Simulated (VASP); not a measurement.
Level of theory: RPBE GGA, VASP's PBE PAW potentials (set 64) (plane waves; VASP 6.6.1).

Input for VASP

File POSCAR:
```
Li2S
1
    0.0000000000     2.8542556368     2.8542556368
    2.8542556368     0.0000000000     2.8542556368
    2.8542556368     2.8542556368     0.0000000000
Li S
2 1
Direct
  0.2500000000   0.2500000000   0.2500000000
  0.7500000000   0.7500000000   0.7500000000
  0.0000000000   0.0000000000   0.0000000000
```

INCAR:
```
SYSTEM = Li2S
PREC = Accurate; ENCUT = 520; LREAL = F
LASPH = T
EDIFF = 1E-7; NELM = 100; ALGO = Normal
ISMEAR = 0; SIGMA = 0.05
GGA = RP
ISIF = 2
LWAVE = F; LCHARG = F
```

File KPOINTS:
```
Automatic mesh
0
Gamma
7 7 7
0 0 0
```

POTCAR, in this order: Li_sv S (PBE.64 set). Program: vasp_std.

Output of the run:

File OUTCAR:
```
 ion  position               nearest neighbor table
   1  0.250  0.250  0.250-   3 2.47   3 2.47   3 2.47   3 2.47
   2  0.750  0.750  0.750-   3 2.47   3 2.47   3 2.47   3 2.47
   3  0.000  0.000  0.000-   2 2.47   2 2.47   2 2.47   1 2.47   2 2.47   1 2.47   1 2.47   1 2.47
  LATTYP: Found a face centered cubic cell.
 ALAT       =     5.7085112736
 Subroutine PRICEL returns:
 Original cell was already a primitive cell.
 Subroutine GETGRP returns: Found 48 space group operations
The static configuration has the point symmetry O_h .
The dynamic configuration has the point symmetry O_h .
 Subroutine INISYM returns: Found 48 space group operations
 Subroutine IBZKPT returns following result:
 Found     20 irreducible k-points:

 Following reciprocal coordinates:
            Coordinates               Weight
  0.000000  0.000000  0.000000      1.000000
  0.142857  0.000000  0.000000      8.000000
  0.285714  0.000000  0.000000      8.000000
  0.428571  0.000000  0.000000      8.000000
  0.142857  0.142857  0.000000      6.000000
  0.285714  0.142857  0.000000     24.000000
  0.428571  0.142857  0.000000     24.000000
 -0.428571  0.142857  0.000000     24.000000
 -0.285714  0.142857  0.000000     24.000000
 -0.142857  0.142857  0.000000     12.000000
  0.285714  0.285714  0.000000      6.000000
  0.428571  0.285714  0.000000     24.000000
 -0.428571  0.285714  0.000000     24.000000
 -0.285714  0.285714  0.000000     12.000000
  0.428571  0.428571  0.000000      6.000000
 -0.428571  0.428571  0.000000     12.000000
  0.428571  0.285714  0.142857     24.000000
 -0.428571  0.285714  0.142857     48.000000
 -0.428571  0.428571  0.142857     24.000000
 -0.285714  0.428571  0.142857     24.000000
   k-points           NKPTS =     20   k-points in BZ     NKDIM =     20   number of bands    NBANDS=     10
   number of dos      NEDOS =    301   number of ions     NIONS =      3
   total plane-waves  NPLWV =  27000
   dimension x,y,z NGX =    30 NGY =   30 NGZ =   30
   dimension x,y,z NGXF=    60 NGYF=   60 NGZF=   60
   ions per type =               2   1
   PREC   = accura    normal or accurate (medium, high low for compatibility)
   ISTART =      0    job   : 0-new  1-cont  2-samecut
   ICHARG =      2    charge: 1-file 2-atom 10-const
   ISPIN  =      1    spin polarized calculation?
   LNONCOLLINEAR =      F non collinear calculations
   LSORBIT =      F    spin-orbit coupling
   INIWAV =      1    electr: 0-lowe 1-rand  2-diag
   ENCUT  =  520.0 eV  38.22 Ry    6.18 a.u.   7.51  7.51  7.51*2*pi/ulx,y,z
   NELM   =    100;   NELMIN=  2; NELMDL= -5     # of ELM steps
   EDIFF  = 0.1E-06   stopping-criterion for ELM
   LREAL  =      F    real-space projection
   NLSPLINE    = F    spline interpolate recip. space projectors
   LMAXMIX     =    2 max onsite mixed and CHGCAR
   VOSKOWN=      0    Vosko Wilk Nusair interpolation
   EDIFFG = 0.1E-05   stopping-criterion for IOM
   NSW    =      0    number of steps for IOM
   NBLOCK =      1;   KBLOCK =      1    inner block; outer block
   IBRION =     -1    ionic relax: 0-MD 1-quasi-New 2-CG
   NFREE  =      0    steps in history (QN), initial steepest desc. (CG)
   ISIF   =      2    stress and relaxation
   ISYM   =      2    0-nonsym 1-usesym 2-fastsym
   TEIN   =    0.0    initial temperature
   TEBEG  =    0.0;   TEEND  =   0.0 temperature during run
   SMASS  =  -3.00    Nose mass-parameter (am)
   PSTRESS=    0.0 pullay stress
   NELECT =      12.0000    total number of electrons
   EFERMI =   0.00;   METHOD = LEGACY
   ISMEAR =     0;   SIGMA  =   0.05  broadening in eV -4-tet -1-fermi 0-gaus
   IALGO  =     38    algorithm
   LDIAG  =      T    sub-space diagonalisation (order eigenvalues)
   IMIX   =      4    mixing-type and parameters
     AMIX     =   0.40;   BMIX     =  1.00
...
```

OSZICAR:
```
       N       E                     dE             d eps       ncg     rms          rms(c)
DAV:   1     0.443026364832E+02    0.44303E+02   -0.56757E+03   400   0.116E+03
DAV:   2    -0.551097977696E+01   -0.49814E+02   -0.47999E+02   510   0.208E+02
DAV:   3    -0.115111789505E+02   -0.60002E+01   -0.59843E+01   744   0.583E+01
DAV:   4    -0.117203429660E+02   -0.20916E+00   -0.20907E+00   568   0.135E+01
DAV:   5    -0.117277788804E+02   -0.74359E-02   -0.74349E-02   612   0.194E+00    0.462E+00
DAV:   6    -0.114343245704E+02    0.29345E+00   -0.66118E-01   438   0.379E+00    0.357E+00
DAV:   7    -0.114285113383E+02    0.58132E-02   -0.21405E-01   550   0.246E+00    0.205E+00
DAV:   8    -0.114473840038E+02   -0.18873E-01   -0.47843E-02   508   0.146E+00    0.615E-01
DAV:   9    -0.114467021336E+02    0.68187E-03   -0.20677E-03   534   0.267E-01    0.259E-01
DAV:  10    -0.114481016344E+02   -0.13995E-02   -0.40774E-03   440   0.377E-01    0.195E-01
DAV:  11    -0.114480800788E+02    0.21556E-04   -0.15988E-04   558   0.856E-02    0.557E-02
DAV:  12    -0.114481007755E+02   -0.20697E-04   -0.47680E-05   454   0.426E-02    0.470E-03
DAV:  13    -0.114481023677E+02   -0.15922E-05   -0.27386E-06   568   0.108E-02    0.103E-02
DAV:  14    -0.114481023870E+02   -0.19240E-07   -0.46025E-07   504   0.477E-03
   1 F= -.11448102E+02 E0= -.11448102E+02  d E =-.692705E-28
```

File OUTCAR:
```
------------------------ aborting loop because EDIFF is reached ----------------------------------------
  FORCE on cell =-STRESS in cart. coord.  units (eV):
  Direction    XX          YY          ZZ          XY          YZ          ZX
  --------------------------------------------------------------------------------------
  Total        0.3973625      0.3973625      0.3973625      0.0000000      0.0000000     -0.0000000
  in kB       13.6895396     13.6895396     13.6895396      0.0000000      0.0000000     -0.0000000
  external PRESSURE =      13.6895396 kB  Pullay stress =       0.0000000 kB
  volume of cell :       46.51
      direct lattice vectors                 reciprocal lattice vectors
     0.000000000  2.854255637  2.854255637    -0.175177021  0.175177021  0.175177021
     2.854255637  0.000000000  2.854255637     0.175177021 -0.175177021  0.175177021
     2.854255637  2.854255637  0.000000000     0.175177021  0.175177021 -0.175177021
 POSITION                                       TOTAL-FORCE (eV/Angst)
 -----------------------------------------------------------------------------------
      1.42713      1.42713      1.42713        -0.000000     -0.000000      0.000000
      4.28138      4.28138      4.28138         0.000000      0.000000      0.000000
      0.00000      0.00000      0.00000         0.000000     -0.000000     -0.000000
 -----------------------------------------------------------------------------------
    total drift:                                0.000000     -0.000000      0.000000
  FREE ENERGIE OF THE ION-ELECTRON SYSTEM (eV)
  ---------------------------------------------------
  free  energy   TOTEN  =       -11.4481023870 eV

  energy  without entropy=      -11.4481023870  energy(sigma->0) =      -11.44810239
```
(Selected blocks of OUTCAR.)

OUTCAR:
```
 val. band max:        1.5249638224   @ k =   0.0000   0.0000   0.0000

 cond. band min:       5.2180770743   @ k =   0.4286   0.4286   0.0000


 Fermi energy:         1.9009025573

 k-point     1 :       0.0000    0.0000    0.0000
  band No.  band energies     occupation
      1     -42.8898      2.00000
      2     -42.8498      2.00000
      3      -9.4694      2.00000
      4       1.5250      2.00000
      5       1.5250      2.00000
      6       1.5250      2.00000
      7       5.9600      0.00000
      8       7.8672      0.00000
      9       7.8672      0.00000
     10       7.8672      0.00000

 k-point     2 :       0.1429    0.0000    0.0000
  band No.  band energies     occupation
      1     -42.8878      2.00000
      2     -42.8517      2.00000
      3      -9.3976      2.00000
      4       0.8047      2.00000
      5       1.4164      2.00000
      6       1.4164      2.00000
      7       6.4789      0.00000
      8       8.1592      0.00000
      9       8.1592      0.00000
     10       8.3114      0.00000

 k-point     3 :       0.2857    0.0000    0.0000
  band No.  band energies     occupation
      1     -42.8819      2.00000
      2     -42.8569      2.00000
      3      -9.2236      2.00000
      4      -0.3985      2.00000
      5       1.2011      2.00000
      6       1.2011      2.00000
      7       7.2060      0.00000
      8       8.4306      0.00000
      9       8.4306      0.00000
     10       9.3026      0.00000

 k-point     4 :       0.4286    0.0000    0.0000
  band No.  band energies     occupation
      1     -42.8736      2.00000
      2     -42.8647      2.00000
      3      -9.0692      2.00000
      4      -1.1773      2.00000
      5       1.0505      2.00000
      6       1.0505      2.00000
      7       7.6820      0.00000
      8       8.2487      0.00000
      9       8.2488      0.00000
     10       9.9974      0.00000

 k-point     5 :       0.1429    0.1429    0.0000
...
```

The compound is Li2S in the antifluorite structure. This cell is one point of a volume scan, at 0.97 of the reference volume.
